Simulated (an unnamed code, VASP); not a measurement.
# LaSI: VASP beside the unnamed code

```xyz
3
Lattice="4.4283 0.0000 0.0000 -2.2142 3.8351 0.0000 0.0000 0.0000 32.0000" Properties=species:S:1:pos:R:3 pbc="T T T"
La    0.0000    0.0000   16.3501
S     0.0000    2.5567   17.4243
I     2.2142    1.2784   14.2256
```

The cell was built by a generator and needn't be a form met in nature.

Alike in both runs: functional PBE; dispersion D3(BJ); k mesh 6 × 6 × 1; occupations gaussian, width 0.02 eV; no spin polarisation.

The unnamed code relaxed the structure, and its values are those at the end. VASP's run is a single point on that final structure, the one shown.

|  | VASP | unnamed code |
| --- | --- | --- |
| version | VASP 6.6.1 | unnamed code |
| potentials or method | VASP PAW PBE potentials, release 64 (La, S, I) | scalar-relativistic, plane waves, PAW |
| plane-wave cutoff (eV) | 520 | 420 |
| valence electrons in the cell | 24 | 34 |

The unnamed code gave:

- gap on the k mesh at the Fermi level (eV): 3.33
- least direct gap on the mesh (eV): 3.48
- rms of the force components (eV/Å): 0.001

**Question.** What did VASP give for the same quantities?

**Answer.** gap on the k mesh at the Fermi level (eV): 3.36; least direct gap on the mesh (eV): 3.50; rms of the force components (eV/Å): 0.003.

The two sets of potentials don't hold the same shells in valence.

Caveats: spin-orbit coupling is left out, which moves the levels of the heavy elements.

Run times:

|  | VASP | unnamed code |
| --- | --- | --- |
| wall time | not given | 13 s |
| run on | 1 core | 2 threads |
| processor | Intel Xeon Platinum 8488C (Sapphire Rapids) | Arm Neoverse V1 |
| launch command | `mpirun -np 1 vasp_std > vasp.out` | `dft run input.yaml --threads 2 --pin off --max-ram 4096MiB --backend cpu --events-out ev --progress --plain --runs-dir out` |

Each time is that of a single run on a host shared with other jobs, which can slow it. The unnamed code's time covers its whole relaxation, of 2 steps. The unnamed code was a development build.
